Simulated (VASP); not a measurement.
Calculation: PBEsol GGA, VASP's PBE PAW potentials (set 64) (plane waves; VASP).

The input files of a VASP run:

File KPOINTS:
```
kpoints
0
Gamma
  7 7 7
```

INCAR:
```
# general
SYSTEM   = SnTe
PREC     = Accurate
ENCUT    = 400   # plane-wave cut-off (eV)
LREAL    = .False.   # projection in real space or not
LASPH    = .True.   # aspherical one-centre terms

# electronic loop
EDIFF    = 1E-8   # SCF stop (eV)
NELM     = 100   # most electronic steps
ALGO     = Normal
LMAXMIX  = 4   # l cut-off of mixed one-centre charges

# smearing
ISMEAR   = 0
SIGMA    = 0.01

# functional
GGA      = PS

# ions
IBRION   = 8
NSW      = 1

# output
LWAVE    = .False.
LCHARG   = .False.

# other
LEPSILON = .True.
```

File POSCAR:
```
SnTe
3.142540
  0.0000000000   1.0000001093   1.0000001093
  1.0000001093   0.0000000000   1.0000001093
  1.0000001093   1.0000001093   0.0000000000
Sn Te
1 1
Cart
  0.0000000000   0.0000000000   0.0000000000
  1.0000001093   1.0000001093   1.0000001093
```

POTCAR, in this order: Sn_d Te (PBE.64 set). Program: vasp_std.

The resulting files:

### OSZICAR
```
...
RMM:   8    -0.335087448722E+01   -0.37217E-07   -0.26241E-06   908   0.633E-04
RMM:   9    -0.335087448090E+01    0.63193E-08    0.69239E-07   681   0.198E-04
RMM:  10    -0.335087448810E+01   -0.71952E-08    0.50531E-07   405   0.906E-05
RMM:  11    -0.335087448849E+01   -0.39399E-09   -0.77162E-08   342   0.608E-05
 Linear response to external field, progress :
  Direction:   1
       N       E                     dE             d eps       ncg     rms          rms(c)
RMM:   1    -0.679245326781E+01   -0.67925E+01   -0.47683E+01  1477   0.931E+00
RMM:   2    -0.930054098006E+01   -0.25081E+01   -0.12310E-01  2027   0.228E+00    0.380E+00
RMM:   3    -0.917888274390E+01    0.12166E+00   -0.14362E-01  1729   0.282E+00    0.211E+00
RMM:   4    -0.938272709579E+01   -0.20384E+00   -0.19693E-01  1939   0.319E+00    0.584E-01
RMM:   5    -0.944985197825E+01   -0.67125E-01   -0.15783E-02  2077   0.954E-01    0.106E-01
RMM:   6    -0.945079606943E+01   -0.94409E-03   -0.11394E-03  2112   0.225E-01    0.715E-02
RMM:   7    -0.945561646938E+01   -0.48204E-02   -0.14852E-04  2041   0.818E-02    0.137E-02
RMM:   8    -0.945659429793E+01   -0.97783E-03    0.95139E-06  1939   0.379E-02    0.763E-03
RMM:   9    -0.945649802723E+01    0.96271E-04    0.93389E-05  2053   0.137E-02    0.107E-03
RMM:  10    -0.945651206863E+01   -0.14041E-04    0.52433E-06  2265   0.421E-03    0.558E-04
RMM:  11    -0.945649490459E+01    0.17164E-04   -0.45009E-06  2219   0.962E-04    0.166E-04
RMM:  12    -0.945650238564E+01   -0.74810E-05   -0.35479E-07  2144   0.301E-04    0.475E-05
RMM:  13    -0.945650294972E+01   -0.56408E-06   -0.15100E-06  1166   0.891E-05    0.354E-05
RMM:  14    -0.945650258085E+01    0.36887E-06   -0.93779E-09   616   0.558E-05    0.101E-05
RMM:  15    -0.945650259263E+01   -0.11781E-07    0.11331E-07   356   0.500E-05    0.353E-06
 Linear response to external field, progress :
  Direction:   2
       N       E                     dE             d eps       ncg     rms          rms(c)
RMM:   1    -0.678928088110E+01   -0.67893E+01   -0.47651E+01  1485   0.933E+00
RMM:   2    -0.930061202056E+01   -0.25113E+01   -0.12421E-01  2030   0.229E+00    0.380E+00
RMM:   3    -0.917889159408E+01    0.12172E+00   -0.14382E-01  1732   0.283E+00    0.211E+00
RMM:   4    -0.938276731207E+01   -0.20388E+00   -0.19730E-01  1940   0.319E+00    0.584E-01
RMM:   5    -0.945000883202E+01   -0.67242E-01   -0.15889E-02  2079   0.958E-01    0.105E-01
RMM:   6    -0.945080304139E+01   -0.79421E-03   -0.11394E-03  2115   0.225E-01    0.714E-02
RMM:   7    -0.945564399745E+01   -0.48410E-02   -0.16735E-04  2052   0.816E-02    0.135E-02
RMM:   8    -0.945663176848E+01   -0.98777E-03   -0.16140E-04  1944   0.373E-02    0.753E-03
RMM:   9    -0.945653630476E+01    0.95464E-04   -0.21962E-04  2054   0.136E-02    0.997E-04
RMM:  10    -0.945655287322E+01   -0.16568E-04   -0.51678E-05  2286   0.419E-03    0.539E-04
RMM:  11    -0.945653844384E+01    0.14429E-04   -0.13151E-05  2217   0.923E-04    0.185E-04
RMM:  12    -0.945654455754E+01   -0.61137E-05    0.38340E-06  2138   0.299E-04    0.439E-05
RMM:  13    -0.945654480649E+01   -0.24895E-06   -0.47067E-07  1167   0.872E-05    0.346E-05
RMM:  14    -0.945654464927E+01    0.15722E-06   -0.35162E-07   565   0.525E-05    0.719E-06
 Linear response to external field, progress :
  Direction:   3
       N       E                     dE             d eps       ncg     rms          rms(c)
RMM:   1    -0.678928640806E+01   -0.67893E+01   -0.47651E+01  1485   0.933E+00
RMM:   2    -0.930061217321E+01   -0.25113E+01   -0.12452E-01  2028   0.229E+00    0.380E+00
RMM:   3    -0.917889265259E+01    0.12172E+00   -0.14383E-01  1732   0.282E+00    0.211E+00
RMM:   4    -0.938277208153E+01   -0.20388E+00   -0.19735E-01  1938   0.319E+00    0.584E-01
RMM:   5    -0.945001520961E+01   -0.67243E-01   -0.15895E-02  2076   0.958E-01    0.106E-01
RMM:   6    -0.945079601424E+01   -0.78080E-03   -0.11376E-03  2114   0.225E-01    0.714E-02
RMM:   7    -0.945564322261E+01   -0.48472E-02   -0.13412E-04  2052   0.816E-02    0.135E-02
RMM:   8    -0.945663110293E+01   -0.98788E-03    0.12739E-04  1945   0.373E-02    0.754E-03
RMM:   9    -0.945653646129E+01    0.94642E-04    0.29168E-05  2052   0.136E-02    0.100E-03
RMM:  10    -0.945655287869E+01   -0.16417E-04    0.17026E-05  2281   0.421E-03    0.542E-04
RMM:  11    -0.945653860776E+01    0.14271E-04   -0.63524E-06  2223   0.919E-04    0.190E-04
RMM:  12    -0.945654456279E+01   -0.59550E-05    0.21817E-06  2149   0.294E-04    0.435E-05
RMM:  13    -0.945654483467E+01   -0.27188E-06    0.41906E-07  1174   0.843E-05    0.350E-05
RMM:  14    -0.945654463224E+01    0.20243E-06   -0.22104E-07   593   0.519E-05    0.748E-06
 Linear response DOF=           2
 Linear response progress:
  Degree of freedom:   1/  2
       N       E                     dE             d eps       ncg     rms          rms(c)
RMM:   1    -0.215126734924E+00   -0.21513E+00    0.30242E-01  1383   0.119E+01
RMM:   2    -0.220434398268E+00   -0.53077E-02   -0.12980E-02  1937   0.996E-01    0.807E-02
RMM:   3    -0.220281856558E+00    0.15254E-03   -0.92800E-04  2103   0.277E-01    0.422E-02
RMM:   4    -0.220010457222E+00    0.27140E-03   -0.79442E-05  2062   0.804E-02    0.909E-03
RMM:   5    -0.219991203643E+00    0.19254E-04   -0.72567E-06  2136   0.253E-02    0.358E-03
RMM:   6    -0.219997370283E+00   -0.61666E-05   -0.10210E-06  2098   0.829E-03    0.118E-03
RMM:   7    -0.219997702115E+00   -0.33183E-06   -0.21368E-07  2150   0.325E-03    0.713E-04
RMM:   8    -0.219996200476E+00    0.15016E-05    0.16099E-07  2110   0.136E-03    0.327E-04
RMM:   9    -0.219995584454E+00    0.61602E-06    0.21201E-07  2225   0.677E-04    0.126E-04
RMM:  10    -0.219995283657E+00    0.30080E-06    0.36152E-07  2222   0.316E-04    0.574E-05
RMM:  11    -0.219995184245E+00    0.99413E-07    0.24547E-07  2298   0.152E-04    0.170E-05
RMM:  12    -0.219995104276E+00    0.79969E-07    0.14428E-07  2217   0.795E-05    0.276E-05
RMM:  13    -0.219995088878E+00    0.15398E-07    0.50938E-08  2226   0.390E-05    0.215E-05
RMM:  14    -0.219995096024E+00   -0.71457E-08    0.24850E-08  1612   0.197E-05    0.291E-05
 Linear response progress:
  Degree of freedom:   2/  2
       N       E                     dE             d eps       ncg     rms          rms(c)
RMM:   1    -0.469201387183E-01   -0.46920E-01    0.65686E-02  2278   0.986E-01
RMM:   2    -0.473077959008E-01   -0.38766E-03   -0.19622E-03  2070   0.245E-01    0.609E-02
RMM:   3    -0.474851557967E-01   -0.17736E-03   -0.15320E-04  2060   0.662E-02    0.474E-02
RMM:   4    -0.477452637074E-01   -0.26011E-03   -0.25869E-05  2016   0.348E-02    0.551E-03
RMM:   5    -0.477534417431E-01   -0.81780E-05   -0.10601E-06  2074   0.819E-03    0.311E-03
RMM:   6    -0.477493376052E-01    0.41041E-05   -0.11621E-07  2014   0.239E-03    0.636E-04
RMM:   7    -0.477491616546E-01    0.17595E-06   -0.53797E-08  2099   0.520E-04    0.139E-04
RMM:   8    -0.477491485080E-01    0.13147E-07   -0.47763E-07  2010   0.188E-04    0.252E-05
RMM:   9    -0.477489417876E-01    0.20672E-06    0.37428E-07  2136   0.671E-05    0.229E-05
RMM:  10    -0.477490314632E-01   -0.89676E-07   -0.20453E-09  2102   0.230E-05    0.570E-06
RMM:  11    -0.477490209986E-01    0.10465E-07    0.10498E-07  2052   0.970E-06    0.693E-07
RMM:  12    -0.477490232185E-01   -0.22199E-08   -0.10949E-08  1647   0.420E-06    0.326E-07
 Linear response finished
```

File OUTCAR:
```
------------------------ aborting loop because EDIFF is reached ----------------------------------------

 HEAD OF MICROSCOPIC STATIC DIELECTRIC TENSOR (INDEPENDENT PARTICLE, excluding Hartree and local field effects)
 ------------------------------------------------------
          55.388552    -0.000000    -0.000000
           0.000000    55.388552    -0.000000
           0.000000     0.000000    55.388552
 ------------------------------------------------------

 MACROSCOPIC STATIC DIELECTRIC TENSOR (including local field effects in DFT)
 ------------------------------------------------------
          53.776239     0.000000    -0.000000
           0.000000    53.776239    -0.000000
           0.000000     0.000000    53.776239
 ------------------------------------------------------

 PIEZOELECTRIC TENSOR (including local field effects)  for field in x, y, z        (e  Angst)
          XX          YY          ZZ          XY          YZ          ZX
  --------------------------------------------------------------------------------
  x     0.00000     0.00000     0.00000     0.00000     0.00000     0.00000
  y     0.00000     0.00000     0.00000     0.00000     0.00000     0.00000
  z     0.00000     0.00000     0.00000     0.00000     0.00000     0.00000

 PIEZOELECTRIC TENSOR (including local field effects)  for field in x, y, z        (C/m^2)
          XX          YY          ZZ          XY          YZ          ZX
  --------------------------------------------------------------------------------
  x     0.00000     0.00000     0.00000     0.00000     0.00000     0.00000
  y     0.00000     0.00000     0.00000     0.00000     0.00000     0.00000
  z     0.00000     0.00000     0.00000     0.00000     0.00000     0.00000

 BORN EFFECTIVE CHARGES (including local field effects) (in |e|, cummulative output)
 ---------------------------------------------------------------------------------
 ion    1
    1     7.23626     0.00000     0.00000
    2     0.00000     7.23626     0.00000
    3     0.00000     0.00000     7.23626
 ion    2
    1    -7.23626     0.00000     0.00000
    2     0.00000    -7.23626     0.00000
    3     0.00000     0.00000    -7.23626

   1 f  =    0.762911 THz     4.793513 2PiTHz   25.447980 cm-1     3.155146 meV
             X         Y         Z           dx          dy          dz
      0.000000  0.000000  0.000000    -0.000000   -0.692904   -0.000000
      3.142540  3.142540  3.142540     0.000000    0.721029   -0.000000

   2 f  =    0.762911 THz     4.793513 2PiTHz   25.447980 cm-1     3.155146 meV
             X         Y         Z           dx          dy          dz
      0.000000  0.000000  0.000000     0.000000    0.000000   -0.692904
      3.142540  3.142540  3.142540     0.000000    0.000000    0.721029

   3 f  =    0.762911 THz     4.793513 2PiTHz   25.447980 cm-1     3.155146 meV
             X         Y         Z           dx          dy          dz
      0.000000  0.000000  0.000000     0.692904    0.000000   -0.000000
      3.142540  3.142540  3.142540    -0.721029    0.000000    0.000000

   4 f/i=    0.028958 THz     0.181948 2PiTHz    0.965934 cm-1     0.119761 meV
             X         Y         Z           dx          dy          dz
      0.000000  0.000000  0.000000    -0.646195   -0.272192    0.168008
      3.142540  3.142540  3.142540    -0.620989   -0.261575    0.161455

   5 f/i=    0.028958 THz     0.181948 2PiTHz    0.965934 cm-1     0.119761 meV
             X         Y         Z           dx          dy          dz
      0.000000  0.000000  0.000000     0.256930   -0.216100    0.638100
      3.142540  3.142540  3.142540     0.246908   -0.207671    0.613209

   6 f/i=    0.028958 THz     0.181948 2PiTHz    0.965934 cm-1     0.119761 meV
             X         Y         Z           dx          dy          dz
      0.000000  0.000000  0.000000    -0.190532    0.631740    0.290664
      3.142540  3.142540  3.142540    -0.183100    0.607098    0.279326

 MACROSCOPIC STATIC DIELECTRIC TENSOR IONIC CONTRIBUTION
 ------------------------------------------------------
        1038.026719     0.000000     0.000000
           0.000000  1038.026719     0.000000
           0.000000     0.000000  1038.026719
 ------------------------------------------------------

 ELASTIC MODULI CONTR FROM IONIC RELAXATION (kBar)
 Direction    XX          YY          ZZ          XY          YZ          ZX
 --------------------------------------------------------------------------------
 XX           0.0000      0.0000      0.0000      0.0000      0.0000      0.0000
 YY           0.0000      0.0000      0.0000      0.0000      0.0000      0.0000
 ZZ           0.0000      0.0000      0.0000      0.0000      0.0000      0.0000
 XY           0.0000      0.0000      0.0000      0.0000      0.0000      0.0000
 YZ           0.0000      0.0000      0.0000      0.0000      0.0000      0.0000
 ZX           0.0000      0.0000      0.0000      0.0000      0.0000      0.0000
 --------------------------------------------------------------------------------

 PIEZOELECTRIC TENSOR IONIC CONTR  for field in x, y, z        (C/m^2)
          XX          YY          ZZ          XY          YZ          ZX
  --------------------------------------------------------------------------------
  x     0.00000     0.00000     0.00000     0.00000     0.00000     0.00000
  y     0.00000     0.00000     0.00000     0.00000     0.00000     0.00000
  z     0.00000     0.00000     0.00000     0.00000     0.00000     0.00000
```
(Selected blocks of OUTCAR.)

File OUTCAR:
```
 val. band max:        6.6250406743   @ k =   0.4286   0.0000   0.0000

 cond. band min:       7.2914297357   @ k =   0.4286   0.0000   0.0000


 Fermi energy:         6.7005513440

 k-point     1 :       0.0000    0.0000    0.0000
  band No.  band energies     occupation
      1     -14.8835      2.00000
      2     -14.8835      2.00000
      3     -14.8759      2.00000
      4     -14.8759      2.00000
      5     -14.8759      2.00000
      6      -5.9806      2.00000
      7       2.2205      2.00000
      8       4.7454      2.00000
      9       4.7454      2.00000
     10       4.7454      2.00000
     11      10.2514      0.00000
     12      10.2514      0.00000
     13      10.2514      0.00000
     14      11.6037      0.00000

 k-point     2 :       0.1429    0.0000    0.0000
  band No.  band energies     occupation
      1     -14.8843      2.00000
      2     -14.8843      2.00000
      3     -14.8756      2.00000
      4     -14.8747      2.00000
      5     -14.8747      2.00000
      6      -5.8070      2.00000
      7       1.3209      2.00000
      8       4.7755      2.00000
      9       4.7755      2.00000
     10       5.3594      2.00000
     11       9.4060      0.00000
     12       9.4060      0.00000
     13       9.4336      0.00000
     14      11.5352      0.00000

 k-point     3 :       0.2857    0.0000    0.0000
  band No.  band energies     occupation
      1     -14.8867      2.00000
      2     -14.8867      2.00000
      3     -14.8748      2.00000
      4     -14.8716      2.00000
      5     -14.8716      2.00000
      6      -5.3306      2.00000
      7      -0.1724      2.00000
      8       4.8876      2.00000
      9       4.8876      2.00000
     10       6.0975      2.00000
     11       8.1686      0.00000
     12       8.1686      0.00000
     13       8.2265      0.00000
     14      12.2241      0.00000

 k-point     4 :       0.4286    0.0000    0.0000
  band No.  band energies     occupation
...
```

The 7 7 7 mesh misses the L point, at or near which the band edges of SnTe lie, so the gap between the printed band edges is too wide. The dielectric response isn't converged in the k-mesh either, and the soft optical mode and the large ionic contribution that rests on it are just as uncertain. Unless said otherwise, spin-orbit coupling is left out, though it shifts the bands of the heavy elements here.

The compound is SnTe in the rock salt structure, which distorts at low temperature. It was relaxed first.
